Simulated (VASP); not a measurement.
VASP ran on this input.

### INCAR
```
SYSTEM = InAs
PREC = Accurate
ENCUT = 400
EDIFF = 1E-6
NELM = 100
ALGO = Normal
LREAL = .FALSE.
LASPH = .TRUE.
ISMEAR = 0
SIGMA = 0.05
GGA = PE
LMAXMIX = 4
LWAVE = .FALSE.
LCHARG = .FALSE.
ISIF = 2
IBRON = 2
NSW = 10
POTIM = 0.5
ISYM = 0
```

### KPOINTS
```
Automatic mesh
0
Gamma
6 6 6
0 0 0
```

File POSCAR:
```
InAs
1
    0.0000000000     3.0906000000     3.0906000000
    3.0906000000     0.0000000000     3.0906000000
    3.0906000000     3.0906000000     0.0000000000
In As
1 1
Direct
 -0.0113246619   0.0113246619   0.0275027503
  0.2500000000   0.2500000000   0.2500000000
```

POTCAR, in this order: In_d As (PBE.64 set). Program: vasp_std.

Output of the run:

Task: Read input and log: which fault does this run have?
A. molecular dynamics (IBRION = 0) was asked for without POTIM
B. ENCUT is too low for a cell relaxation, so Pulay stress biases the volume
C. MAGMOM holds more values than there are atoms
D. IBRION is misspelt, so VASP ignores the line and takes its default

Result: D, IBRION is misspelt, so VASP ignores the line and takes its default. The run ends without an error. Against the sound run, the energy per atom (σ→0) rises by 0.028 eV/atom; the pressure rises by 0.30 GPa.

To mend it, set IBRION = 2, set NSW = 40, set EDIFFG = -0.01, remove IBRON, remove POTIM, remove ISYM.

The mended run (PBE GGA, plane waves, VASP's PBE PAW potentials (set 64)) converges, and its OSZICAR ends with
```
   8 F= -.77022191E+01 E0= -.77020406E+01  d E =-.176483E-04
```

The compound is InAs in the zinc blende structure. The cell was not relaxed at this level, atoms are displaced from their ideal sites.
